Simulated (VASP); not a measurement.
# TeIrSe in VASP: a series of runs

Runs on TeIrSe. Level: PBE+D3(BJ). Tasks: single point.

Everything below comes from runs of VASP 6.6.1. Logs are shortened: lines on timing, memory, paths and dates and some standing lists are left out, and cuts for length are marked.

## (1) The slab as given

The cell holds a slab with vacuum, 3 atoms: a = 3.498 Å, b = 3.498 Å, c = 32.000 Å, α = 90.00°, β = 90.00°, γ = 120.00°.

The cell was built by a generator and needn't be a form met in nature.

## (2) Single point, PBE+D3(BJ), collinear spin, typed start

Contents of INCAR:

```
PREC     = Accurate       # precision mode
ENCUT    = 520            # plane-wave cutoff, eV
EDIFF    = 1E-6           # SCF threshold, eV
ISMEAR   = 0              # smearing method
SIGMA    = 0.1            # smearing width, eV
LREAL    = F              # projectors in reciprocal space
LASPH    = T              # aspherical terms in the spheres
NELM     = 150            # most SCF steps
ALGO     = Fast           # electronic algorithm
ISIF     = 2              # what is computed and relaxed
LWAVE    = F              # write WAVECAR
LCHARG   = F              # write CHGCAR
ISPIN    = 2              # spin polarisation
MAGMOM   = 1 0 0          # initial moments
LORBIT   = 11             # projections on sites
LMAXMIX  = 4              # l up to which the mixer works
LDIPOL   = T            
IDIPOL   = 3            
DIPOL    = 0.5 0.5 0.500
GGA      = PE             # functional
IVDW     = 12             # dispersion correction
NBANDS   = 22             # bands
```

Contents of KPOINTS:

```
regular mesh
0
Gamma
  6 6 1
```

Contents of POSCAR:

```
TeIrSe
1.0
    3.4975949600      0.0000000000      0.0000000000
   -1.7487974800      3.0290060875      0.0000000000
    0.0000000000      0.0000000000     32.0000000000
Ir Se Te
1 1 1
Direct
    0.0000000000      0.0000000000      0.5000000000
    0.3333333333      0.6666666667      0.5513065370
    0.3333333333      0.6666666667      0.4486934630
```

Potentials or basis: VASP PAW PBE potentials, release 64 (Ir, Se, Te).

Launch:

```console
$ cat potpaw_PBE.64/Ir/POTCAR potpaw_PBE.64/Se/POTCAR potpaw_PBE.64/Te/POTCAR > POTCAR
$ mpirun -np 1 vasp_std > vasp.out
```

OUTCAR:

```text
PREC = Accurate
   ENCUT = 520
   EDIFF = 1E-6
   ISMEAR = 0
   LREAL = F
   LASPH = T
   NELM = 150
   ISIF = 2
   ISPIN = 2
   LORBIT = 11
   GGA = PE
   IVDW = 12
 IVDW          = 12

 ion  position               nearest neighbor table
   1  0.000  0.000  0.500-   2 2.60   3 2.60   2 2.60   3 2.60   2 2.60   3 2.60
   2  0.333  0.667  0.551-   1 2.60   1 2.60   1 2.60
   3  0.333  0.667  0.449-   1 2.60   1 2.60   1 2.60

  LATTYP: Found a hexagonal cell.
 ALAT       =     3.4975949600
 C/A-ratio  =     9.1491440164

  Lattice vectors:

 A1 = (   3.4975949600,   0.0000000000,   0.0000000000)
 A2 = (  -1.7487974800,   3.0290060875,   0.0000000000)
 A3 = (   0.0000000000,   0.0000000000,  32.0000000000)

Analysis of symmetry for initial positions (statically):
=====================================================================
 Subroutine PRICEL returns:
 Original cell was already a primitive cell.

 Routine SETGRP: Setting up the symmetry group for a
 hexagonal supercell.

 Subroutine GETGRP returns: Found  6 space group operations
 (whereof  6 operations were pure point group operations)
 out of a pool of 24 trial point group operations.

The static configuration has the point symmetry C_3v.

Analysis of symmetry for dynamics (positions and initial velocities):
=====================================================================
 Subroutine PRICEL returns:
 Original cell was already a primitive cell.

 Routine SETGRP: Setting up the symmetry group for a
 hexagonal supercell.

 Subroutine GETGRP returns: Found  6 space group operations
 (whereof  6 operations were pure point group operations)
 out of a pool of 24 trial point group operations.

The dynamic configuration has the point symmetry C_3v.

Analysis of structural, dynamic, and magnetic symmetry:
=====================================================================
 Subroutine PRICEL returns:
 Original cell was already a primitive cell.

 Routine SETGRP: Setting up the symmetry group for a
 hexagonal supercell.

 Subroutine GETGRP returns: Found  6 space group operations
 (whereof  6 operations were pure point group operations)
 out of a pool of 24 trial point group operations.

The overall configuration has the point symmetry C_3v.

 Subroutine INISYM returns: Found  6 space group operations
 (whereof  6 operations are pure point group operations),
 and found     1 'primitive' translations

----------------------------------------------------------------------------------------

                                     Primitive cell

  volume of cell :     339.0156

  direct lattice vectors                    reciprocal lattice vectors
     3.497594960  0.000000000  0.000000000     0.285910751  0.165070649  0.000000000
    -1.748797480  3.029006087  0.000000000     0.000000000  0.330141298  0.000000000
     0.000000000  0.000000000 32.000000000     0.000000000  0.000000000  0.031250000

  length of vectors
     3.497594960  3.497594960 32.000000000     0.330141298  0.330141298  0.031250000

  position of ions in fractional coordinates (direct lattice)
     0.000000000  0.000000000  0.500000000
     0.333333333  0.666666667  0.551306537
     0.333333333  0.666666667  0.448693463

  ion indices of the primitive-cell ions
   primitive index   ion index
                 1           1
                 2           2
                 3           3

----------------------------------------------------------------------------------------

 KPOINTS: regular mesh

Automatic generation of k-mesh.
 Grid dimensions read from file:
 generate k-points for:    6    6    1

 Generating k-lattice:

  Cartesian coordinates                     Fractional coordinates (reciprocal lattice)
     0.047651792  0.027511775  0.000000000     0.166666667 -0.000000000  0.000000000
     0.000000000  0.055023550  0.000000000     0.000000000  0.166666667  0.000000000
     0.000000000  0.000000000  0.031250000     0.000000000  0.000000000  1.000000000

  Length of vectors
     0.055023550  0.055023550  0.031250000

  Shift w.r.t. Gamma in fractional coordinates (k-lattice)
     0.000000000  0.000000000  0.000000000

 Subroutine IBZKPT returns following result:
 ===========================================

 Found      7 irreducible k-points:

 Following reciprocal coordinates:
            Coordinates               Weight
  0.000000  0.000000  0.000000      1.000000
  0.166667 -0.000000  0.000000      6.000000
  0.333333 -0.000000  0.000000      6.000000
  0.500000 -0.000000  0.000000      3.000000
  0.166667  0.166667  0.000000      6.000000
  0.333333  0.166667  0.000000     12.000000
  0.333333  0.333333  0.000000      2.000000
   k-points           NKPTS =      7   k-points in BZ     NKDIM =      7   number of bands    NBANDS=     22
   number of dos      NEDOS =    301   number of ions     NIONS =      3
   total plane-waves  NPLWV = 188160
   dimension x,y,z NGX =    28 NGY =   28 NGZ =  240
   dimension x,y,z NGXF=    56 NGYF=   56 NGZF=  480
   ions per type =               1   1   1
   NGX,Y,Z   is equivalent  to a cutoff of  13.31, 13.31, 12.47 a.u.
   NGXF,Y,Z  is equivalent  to a cutoff of  26.62, 26.62, 24.94 a.u.
 SYSTEM =  unknown system
   PREC   = accura    normal or accurate (medium, high low for compatibility)
   ISTART =      0    job   : 0-new  1-cont  2-samecut
   ICHARG =      2    charge: 1-file 2-atom 10-const
   ISPIN  =      2    spin polarized calculation?
   LNONCOLLINEAR =      F non collinear calculations
   LSORBIT =      F    spin-orbit coupling
   LASPH  =      T    aspherical Exc in radial PAW
   ENCUT  =  520.0 eV  38.22 Ry    6.18 a.u.   6.50  6.50 59.50*2*pi/ulx,y,z
   NELM   =    150;   NELMIN=  2; NELMDL= -5     # of ELM steps
   EDIFF  = 0.1E-05   stopping-criterion for ELM
   LREAL  =      F    real-space projection
   EDIFFG = 0.1E-04   stopping-criterion for IOM
   NSW    =      0    number of steps for IOM
   IBRION =     -1    ionic relax: 0-MD 1-quasi-New 2-CG
   NFREE  =      0    steps in history (QN), initial steepest desc. (CG)
   ISIF   =      2    stress and relaxation
   ISYM   =      2    0-nonsym 1-usesym 2-fastsym
   POTIM  = 0.5000    time-step for ionic-motion
   TEBEG  =    0.0;   TEEND  =   0.0 temperature during run
   PSTRESS=    0.0 pullay stress
   NELECT =      21.0000    total number of electrons
   NUPDOWN=      -1.0000    fix difference up-down
   EMIN   =  10.00;   EMAX   =-10.00  energy-range for DOS
   EFERMI =   0.00;   METHOD = LEGACY
   ISMEAR =     0;   SIGMA  =   0.10  broadening in eV -4-tet -1-fermi 0-gaus
   EFERMI_NEDOS =   21; number of points for ismear=-14 and -15
   IALGO  =     68    algorithm
   IMIX   =      4    mixing-type and parameters
     AMIX     =   0.40;   BMIX     =  1.00
     AMIX_MAG =   1.60;   BMIX_MAG =  1.00
  volume/ion in A,a.u.               =     113.01       762.60
  Fermi-wavevector in a.u.,A,eV,Ry     =   0.647751  1.224072  5.708750  0.419581
  Thomas-Fermi vector in A             =   1.716161
   LORBIT       =     11    0 simple, 1 ext, 2 COOP (PROOUT), +10 PAW based schemes
   GGA     = PE    functional components
   LHFCALC =     F    Hartree Fock is set to
   AEXX    =    0.0000 exact exchange contribution
   IVDW    =    12    specifies the selected vdW correction
   LEPSILON=     F    determine dielectric tensor
   LRPA    =     F    only Hartree local field effects (RPA)
 spin polarized calculation
 RMM-DIIS sequential band-by-band and
 Gauss-broadening in eV      SIGMA  =   0.10
  energy-cutoff  :      520.00
  volume of cell :      339.02
 maximum number of plane-waves:      9203
 NGX is ok and might be reduce to    28
   NGX = 13   NGY = 13   NGZ =119

 dipolmoment           0.000000      0.000000     -0.020651 electrons x Angstroem

 number of electron      21.0000001 magnetization      -0.0000072

 number of electron      21.0000001 magnetization       0.0000042

 dipolmoment           0.000000      0.000000      0.049414 electrons x Angstroem

 Free energy of the ion-electron system (eV)
  ---------------------------------------------------
  ext. energy  EPLUGINS =         0.00000000
  ---------------------------------------------------
  free energy    TOTEN  =       -15.08300641 eV

  energy without entropy =      -15.07066240  energy(sigma->0) =      -15.07683440

 E-fermi :  -2.0888     XC(G=0):  -2.4976

 val. band max:       -2.1375807082   @ k =   0.3333  -0.0000   0.0000
 cond. band min:      -1.8739021174   @ k =   0.1667  -0.0000   0.0000
 fundamental gap:      0.2636785908
 Fermi energy:        -2.0888236507

 spin component 1

 k-point     1 :       0.0000    0.0000    0.0000
  band No.  band energies     occupation
      1     -16.7226      1.00000
      2     -15.3137      1.00000
      3      -8.5588      1.00000
      4      -5.8979      1.00000
      5      -5.8979      1.00000
      6      -5.4137      1.00000
[... 148 lines left out ...]
      5      -6.8735      1.00000
      6      -6.5089      1.00000
[... 14 lines left out ...]
     21       7.1232      0.00000
     22       7.4117      0.00000
 Fermi energy:        -2.0888236507

 spin component 2

 k-point     1 :       0.0000    0.0000    0.0000
  band No.  band energies     occupation
      1     -16.7226      1.00000
      2     -15.3137      1.00000
      3      -8.5588      1.00000
      4      -5.8979      1.00000
      5      -5.8979      1.00000
      6      -5.4137      1.00000
[... 149 lines left out ...]
      6      -6.5089      1.00000
[... 14 lines left out ...]
     21       7.1210      0.00000
     22       7.4252      0.00000

------------------------ aborting loop because EDIFF is reached ----------------------------------------

 vacuum level on the upper side and lower side of the slab       (xc-potential included)         0.284        -0.546

 Edisp (eV)   -1.05574

 E8    (eV) :    -0.4999

  FORCE on cell =-STRESS in cart. coord.  units (eV):
  Direction    XX          YY          ZZ          XY          YZ          ZX
  --------------------------------------------------------------------------------------
  -------------------------------------------------------------------------------------
  Total       1.59284     1.59284    -1.31206     0.00000     0.00000     0.00000
  in kB       7.52769     7.52769    -6.20077     0.00000     0.00000     0.00000
  external pressure =        2.95 kB  Pullay stress =        0.00 kB

 VOLUME and BASIS-vectors are now :
 -----------------------------------------------------------------------------
  energy-cutoff  :      520.00
  volume of cell :      339.02
      direct lattice vectors                 reciprocal lattice vectors
     3.497594960  0.000000000  0.000000000     0.285910751  0.165070649  0.000000000
    -1.748797480  3.029006087  0.000000000     0.000000000  0.330141298  0.000000000
     0.000000000  0.000000000 32.000000000     0.000000000  0.000000000  0.031250000

 POSITION                                       TOTAL-FORCE (eV/Angst)
 -----------------------------------------------------------------------------------
      0.00000      0.00000     16.00000         0.000000     -0.000000      0.790252
     -0.00000      2.01934     17.64181         0.000000     -0.000000     -0.791497
     -0.00000      2.01934     14.35819        -0.000000      0.000000      0.001246
 -----------------------------------------------------------------------------------
    total drift:                                0.000000     -0.000000     -0.000133

  FREE ENERGIE OF THE ION-ELECTRON SYSTEM (eV)
  ---------------------------------------------------
  free  energy   TOTEN  =       -16.1387454922 eV

  energy  without entropy=      -16.1264014879  energy(sigma->0) =      -16.13257349

 vacuum level on the upper side and lower side of the slab         2.548         1.701

 total charge

# of ion       s       p       d       tot
------------------------------------------
    1        0.612   0.567   7.155   8.333
    2        1.486   2.189   0.052   3.726
    3        1.380   1.917   0.089   3.386
--------------------------------------------------
tot          3.478   4.672   7.296  15.445

 magnetization (x)

# of ion       s       p       d       tot
------------------------------------------
    1       -0.000   0.000   0.000   0.000
    2       -0.000   0.000  -0.000  -0.000
    3       -0.000   0.000   0.000   0.000
--------------------------------------------------
tot         -0.000   0.000   0.000   0.000
```

It took 4.1 min on 1 thread of Intel Xeon 6975P-C (Granite Rapids), shared host; peak memory 0.65 GiB.

What came out:

```yaml
Free_energy: -16.1387 eV
Largest_force: 0.791 eV/Å
Band_gap_on_the_k_mesh: none (metal or under the smearing width)
Net_moment: 0.00 μB per cell
Valence_electrons_inside_the_program's_atomic_spheres: Ir 8.33; Se 3.73; Te 3.39
Dispersion_energy_per_atom: -0.352 eV
```

Forces in eV/Å, atoms in the order of the input:
```
Ir   0.000  0.000  0.790
Se   0.000  0.000 -0.791
Te   0.000  0.000  0.001
```

Spin-orbit coupling is left out, which matters for the levels of Ir, Te.

## (3) Single point, PBE+D3(BJ) (strain along x -0.020, atoms relaxed)

Contents of INCAR:

```
  PREC = Accurate
  ENCUT = 520
  EDIFF = 1E-6
  ISMEAR = 0
  SIGMA = 0.1
  LREAL = False
  LASPH = True
  NELM = 100
  ALGO = Fast
  ISIF = 2
  LWAVE = False
  LCHARG = True
  LDIPOL = True
  IDIPOL = 3
  DIPOL = 0.5 0.5 0.500
  GGA = PE
  IVDW = 12
  LELF = True
  LVHAR = True
  LVACPOTAV = True
  NBANDS = 18
```

Contents of KPOINTS:

```
regular mesh
0
Gamma
  15 15 1
```

Contents of POSCAR:

```
TeIrSe
1.0
    3.4650595456      0.0000000000      0.0000000000
   -1.7325297728      3.0620710124      0.0000000000
    0.0000000000      0.0000000000     32.0000000000
Ir Se Te
1 1 1
Direct
    0.0021442427      0.0042884853      0.5061775990
    0.3332354790      0.6664709580      0.5482122656
    0.3312869450      0.6625738901      0.4456101353
```

Potentials or basis: VASP PAW PBE potentials, release 64 (Ir, Se, Te).

Launch:

```console
$ cat potpaw_PBE.64/Ir/POTCAR potpaw_PBE.64/Se/POTCAR potpaw_PBE.64/Te/POTCAR > POTCAR
$ mpirun -np 1 vasp_std > vasp.out
```

Run time: 7.3 min. Hardware: 1 thread of Intel Xeon 6975P-C (Granite Rapids), shared host; peak memory 0.81 GiB.

The run converged. Its results:

* Free energy: -16.3891 eV
* Largest force: 0.053 eV/Å
* Band gap on the k mesh: none (metal or under the smearing width)
* Dispersion energy per atom: -0.350 eV
* Work function of the upper face: 4.18 eV
* Work function of the lower face: 4.33 eV

Forces in eV/Å, atoms in the order of the input:
```
Ir   0.000  0.003 -0.050
Se   0.000 -0.004  0.053
Te   0.000  0.001 -0.003
```

Levels at points of the mesh, in eV from the Fermi level:
| k point | band 7 | band 8 | band 9 | band 10 | band 11 | band 12 | band 13 | band 14 | band 15 | band 16 |
| --- | --- | --- | --- | --- | --- | --- | --- | --- | --- | --- |
| (0.00, 0.00, 0.00) | -3.20 | -3.06 | -1.25 | 1.50 | 1.57 | 2.00 | 2.20 | 3.03 | 3.86 | 4.18 |
